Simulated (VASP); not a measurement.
Data:

```
CELL_PARAMETERS angstrom
      0.00000     2.73141     2.73141
      2.73141     0.00000     2.73141
      2.73141     2.73141     0.00000
ATOMIC_POSITIONS crystal
  K  0.00000 0.00000 0.00000
  H  0.50000 0.50000 0.50000
```

Calculation: LDA (Ceperley-Alder, Perdew-Zunger), VASP's LDA PAW potentials (set 64) (plane waves; VASP 6.6.1). Settings: 400 eV cut-off, 8×8×8 Γ-centred mesh, Gaussian smearing of 0.010 eV, potentials K_sv H.

Give the electronic dielectric tensor ε∞ (DFPT, local fields included).

```
2.98  0.00  0.00
0.00  2.98  0.00
0.00  0.00  2.98
```

Give the Born effective charges.

| atom | Z*xx | Z*yy | Z*zz | mean |
|---|---|---|---|---|
| K1 | 0.96 | 0.96 | 0.96 | 0.96 |
| H2 | -0.96 | -0.96 | -0.96 | -0.96 |

And the static tensor with the ions free?

```
7.05  0.00  0.00
0.00  7.05  0.00
0.00  0.00  7.05
```

Which frequencies do the optical Γ-point modes have (no LO-TO splitting)?

532 (×3) cm⁻¹.

The structure comes from a computed database's KH entry (Fm-3m); how it stands against other phases isn't given here. It was relaxed first, which changed the volume by -11 %.
